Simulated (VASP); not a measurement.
These are PBE GGA, VASP's PBE PAW potentials (set 64) (plane waves; VASP) values and carry that method's errors.

VASP input:

### KPOINTS
```
Automatic mesh
0
Gamma
  3 3 3
```

**POSCAR**
```
In2O3
1
   -5.1485410000     5.1485410000     5.1485410000
    5.1485410000    -5.1485410000     5.1485410000
    5.1485410000     5.1485410000    -5.1485410000
In O
16 24
Direct
  0.5000000000   0.5000000000   0.5000000000
  0.5000000000   0.0000000000   0.0000000000
  0.0000000000   0.0000000000   0.5000000000
  0.0000000000   0.5000000000   0.0000000000
  0.2500000000   0.7165000000   0.4665000000
  0.7500000000   0.7835000000   0.0335000000
  0.4665000000   0.2500000000   0.7165000000
  0.0335000000   0.7500000000   0.7835000000
  0.7165000000   0.4665000000   0.2500000000
  0.7835000000   0.0335000000   0.7500000000
  0.7500000000   0.2835000000   0.5335000000
  0.2500000000   0.2165000000   0.9665000000
  0.5335000000   0.7500000000   0.2835000000
  0.9665000000   0.2500000000   0.2165000000
  0.2835000000   0.5335000000   0.7500000000
  0.2165000000   0.9665000000   0.2500000000
  0.5361000000   0.7737000000   0.5434000000
  0.7303000000   0.9927000000   0.9566000000
  0.7697000000   0.7263000000   0.2624000000
  0.9639000000   0.5073000000   0.2376000000
  0.5434000000   0.5361000000   0.7737000000
  0.9566000000   0.7303000000   0.9927000000
  0.2624000000   0.7697000000   0.7263000000
  0.2376000000   0.9639000000   0.5073000000
  0.7737000000   0.5434000000   0.5361000000
  0.9927000000   0.9566000000   0.7303000000
  0.7263000000   0.2624000000   0.7697000000
  0.5073000000   0.2376000000   0.9639000000
  0.4639000000   0.2263000000   0.4566000000
  0.2697000000   0.0073000000   0.0434000000
  0.2303000000   0.2737000000   0.7376000000
  0.0361000000   0.4927000000   0.7624000000
  0.4566000000   0.4639000000   0.2263000000
  0.0434000000   0.2697000000   0.0073000000
  0.7376000000   0.2303000000   0.2737000000
  0.7624000000   0.0361000000   0.4927000000
  0.2263000000   0.4566000000   0.4639000000
  0.0073000000   0.0434000000   0.2697000000
  0.2737000000   0.7376000000   0.2303000000
  0.4927000000   0.7624000000   0.0361000000
```

**INCAR**
```
# general
SYSTEM =In2O3
PREC   =Accurate
ENCUT  =400   # plane-wave cut-off (eV)
LREAL  =Auto
LASPH  =.TRUE.   # aspherical one-centre terms

# electronic loop
EDIFF  =1E-02   # SCF stop (eV)
NELM   =100   # most electronic steps
ALGO   =Normal
LMAXMIX=4   # l cut-off of mixed one-centre charges

# smearing
ISMEAR =1
SIGMA  =0.2

# functional
GGA    =PE   # PBE

# ions
ISIF   =2   # forces and stress, cell fixed

# output
LWAVE  =.FALSE.
LCHARG =.FALSE.
```

POTCAR, in this order: In_d O (PBE.64 set). Program: vasp_std.

Output

File OUTCAR:
```
 ion  position               nearest neighbor table
   1  0.500  0.500  0.500-  17 2.23  21 2.23  25 2.23  29 2.23  33 2.23  37 2.23   5 3.41  11 3.41
                            13 3.41  15 3.41   9 3.41   7 3.41  10 3.89  16 3.89  12 3.89   6 3.89
   2  0.500  0.000  0.000-  18 2.23  23 2.23  28 2.23  30 2.23  35 2.23  40 2.23  12 3.41  14 3.41
                             6 3.41   8 3.41   9 3.41  15 3.41   7 3.89  16 3.89  13 3.89  10 3.89
   3  0.000  0.000  0.500-  19 2.23  24 2.23  26 2.23  31 2.23  36 2.23  38 2.23  12 3.41  13 3.41
                             6 3.41   7 3.41  10 3.41  16 3.41  15 3.89  14 3.89   8 3.89   9 3.89
   4  0.000  0.500  0.000-  20 2.23  22 2.23  27 2.23  32 2.23  34 2.23  39 2.23   5 3.41  11 3.41
                            14 3.41  16 3.41  10 3.41   8 3.41  15 3.89   9 3.89  12 3.89   6 3.89
   5  0.250  0.717  0.467-  24 2.16  23 2.16  17 2.23  20 2.23  37 2.25  39 2.25   1 3.41   4 3.41
                            14 3.42  13 3.42  15 3.42  16 3.42   3 3.89   2 3.89   8 3.91   7 3.91
   6  0.750  0.783  0.033-  21 2.16  22 2.16  18 2.23  19 2.23  38 2.25  40 2.25   2 3.41   3 3.41
                            15 3.42  16 3.42  13 3.42  14 3.42   4 3.89   1 3.89  10 3.91   8 3.91
   7  0.467  0.250  0.717-  28 2.16  27 2.16  21 2.23  24 2.23  29 2.25  31 2.25   3 3.41   1 3.41
                            15 3.42  12 3.42  11 3.42  16 3.42   2 3.89   4 3.89   6 3.91   9 3.91
   8  0.033  0.750  0.783-  26 2.16  25 2.16  22 2.23  23 2.23  30 2.25  32 2.25   2 3.41   4 3.41
                            11 3.42  15 3.42  16 3.42  12 3.42   3 3.89   1 3.89   6 3.91   5 3.91
   9  0.717  0.467  0.250-  20 2.16  19 2.16  25 2.23  28 2.23  33 2.25  35 2.25   1 3.41   2 3.41
                            13 3.42  14 3.42  11 3.42  12 3.42   3 3.89   4 3.89   6 3.91   5 3.91
  10  0.783  0.033  0.750-  17 2.16  18 2.16  26 2.23  27 2.23  34 2.25  36 2.25   3 3.41   4 3.41
                            14 3.42  12 3.42  13 3.42  11 3.42   2 3.89   1 3.89   6 3.91   8 3.91
  11  0.750  0.283  0.533-  36 2.16  35 2.16  29 2.23  32 2.23  25 2.25  27 2.25   1 3.41   4 3.41
                             8 3.42   7 3.42   9 3.42  10 3.42   3 3.89   2 3.89  14 3.91  15 3.91
  12  0.250  0.217  0.967-  33 2.16  34 2.16  30 2.23  31 2.23  26 2.25  28 2.25   2 3.41   3 3.41
                             9 3.42  10 3.42   7 3.42   8 3.42   1 3.89   4 3.89  15 3.91  16 3.91
...
```

**OSZICAR**
```
       N       E                     dE             d eps       ncg     rms          rms(c)
DAV:   1     0.558796418272E+04    0.55880E+04   -0.12566E+05  1688   0.200E+03
DAV:   2     0.120832651130E+04   -0.43796E+04   -0.42138E+04  1688   0.615E+02
DAV:   3    -0.827802823388E+02   -0.12911E+04   -0.12039E+04  1812   0.299E+02
DAV:   4    -0.258894426306E+03   -0.17611E+03   -0.17290E+03  2248   0.114E+02
DAV:   5    -0.263592759238E+03   -0.46983E+01   -0.46694E+01  2208   0.221E+01    0.431E+01
DAV:   6    -0.223208816462E+03    0.40384E+02   -0.16736E+02  2512   0.604E+01    0.366E+01
DAV:   7    -0.223743173061E+03   -0.53436E+00   -0.14879E+01  2016   0.110E+01    0.918E+00
DAV:   8    -0.223481218667E+03    0.26195E+00   -0.11756E+00  2552   0.351E+00    0.537E+00
DAV:   9    -0.223404282426E+03    0.76936E-01   -0.31175E-01  2240   0.294E+00    0.855E-01
DAV:  10    -0.223402839098E+03    0.14433E-02   -0.69052E-02  1976   0.149E+00
   1 F= -.22340284E+03 E0= -.22344411E+03  d E =0.123815E+00
```

OUTCAR:
```
------------------------ aborting loop because EDIFF is reached ----------------------------------------
  FORCE on cell =-STRESS in cart. coord.  units (eV):
  Direction    XX          YY          ZZ          XY          YZ          ZX
  --------------------------------------------------------------------------------------
  Total      -15.0663488    -15.0663488    -15.0663488      0.0000000      0.0000000      0.0000000
  in kB      -44.2187115    -44.2187115    -44.2187115      0.0000000      0.0000000      0.0000000
  external PRESSURE =     -44.2187115 kB  Pullay stress =       0.0000000 kB
  volume of cell :      545.90
      direct lattice vectors                 reciprocal lattice vectors
    -5.148541000  5.148541000  5.148541000     0.000000000  0.097114891  0.097114891
     5.148541000 -5.148541000  5.148541000     0.097114891  0.000000000  0.097114891
     5.148541000  5.148541000 -5.148541000     0.097114891  0.097114891  0.000000000
 POSITION                                       TOTAL-FORCE (eV/Angst)
 -----------------------------------------------------------------------------------
      2.57427      2.57427      2.57427        -0.000000      0.000000      0.000000
     -2.57427      2.57427      2.57427        -0.000000      0.000000      0.000000
      2.57427      2.57427     -2.57427        -0.000000      0.000000      0.000000
      2.57427     -2.57427      2.57427        -0.000000      0.000000      0.000000
      4.80359      0.00000      2.57427        -0.001485      0.000000      0.000000
      0.34495      0.00000      7.72281         0.001485      0.000000      0.000000
      2.57427      4.80359      0.00000        -0.000000     -0.001485      0.000000
      7.72281      0.34495      0.00000        -0.000000      0.001485      0.000000
      0.00000      2.57427      4.80359        -0.000000      0.000000     -0.001485
      0.00000      7.72281      0.34495        -0.000000      0.000000      0.001485
      0.34495      5.14854      2.57427         0.001485      0.000000      0.000000
      4.80359      5.14854     -2.57427        -0.001485      0.000000      0.000000
      2.57427      0.34495      5.14854        -0.000000      0.001485      0.000000
     -2.57427      4.80359      5.14854        -0.000000     -0.001485      0.000000
      5.14854      2.57427      0.34495        -0.000000      0.000000      0.001485
      5.14854     -2.57427      4.80359        -0.000000      0.000000     -0.001485
      4.02101      1.57442      3.94584        -0.123555      0.170813     -0.190634
      6.27607      3.57412      3.94584         0.123555     -0.170813     -0.190634
      1.12753      1.57442      6.35124         0.123555      0.170813      0.190634
     -1.12753      3.57412      6.35124        -0.123555     -0.170813      0.190634
      3.94584      4.02101      1.57442        -0.190634     -0.123555      0.170813
      3.94584      6.27607      3.57412        -0.190634      0.123555     -0.170813
      6.35124      1.12753      1.57442         0.190634      0.123555      0.170813
      6.35124     -1.12753      3.57412         0.190634     -0.123555     -0.170813
      1.57442      3.94584      4.02101         0.170813     -0.190634     -0.123555
      3.57412      3.94584      6.27607        -0.170813     -0.190634      0.123555
      1.57442      6.35124      1.12753         0.170813      0.190634      0.123555
      3.57412      6.35124     -1.12753        -0.170813      0.190634     -0.123555
      1.12753      3.57412      1.20270         0.123555     -0.170813      0.190634
     -1.12753      1.57442      1.20270        -0.123555      0.170813      0.190634
      4.02101      3.57412     -1.20270        -0.123555     -0.170813     -0.190634
      6.27607      1.57442     -1.20270         0.123555      0.170813     -0.190634
      1.20270      1.12753      3.57412         0.190634      0.123555     -0.170813
      1.20270     -1.12753      1.57442         0.190634     -0.123555      0.170813
     -1.20270      4.02101      3.57412        -0.190634     -0.123555     -0.170813
     -1.20270      6.27607      1.57442        -0.190634      0.123555      0.170813
      3.57412      1.20270      1.12753        -0.170813      0.190634      0.123555
      1.57442      1.20270     -1.12753         0.170813      0.190634     -0.123555
      3.57412     -1.20270      4.02101        -0.170813     -0.190634     -0.123555
      1.57442     -1.20270      6.27607         0.170813     -0.190634      0.123555
 -----------------------------------------------------------------------------------
    total drift:                               -0.000000     -0.000000     -0.000000
  FREE ENERGIE OF THE ION-ELECTRON SYSTEM (eV)
  ---------------------------------------------------
  free  energy   TOTEN  =      -223.4028390980 eV

  energy  without entropy=     -223.5266543682  energy(sigma->0) =     -223.44411085
```
(Selected blocks of OUTCAR.)

At this cut-off the stress carries a Pulay error, which pulls relaxed volumes low.

The structure was generated: In2O3 was put into an ordered model structure, a phase also known from measurement. The cell was not relaxed at this level. The run is one of a series of settings (EDIFF = 1E-02 against 1E-6 in the base run), some of them coarse on purpose. So loose a stop can leave forces and stress unconverged. In2O3 has a gap, so the Methfessel–Paxton smearing (ISMEAR = 1, SIGMA = 0.2), meant for metals, is a poor choice here: the 0.12 eV between the free energy and the energy without entropy is an artefact of it.
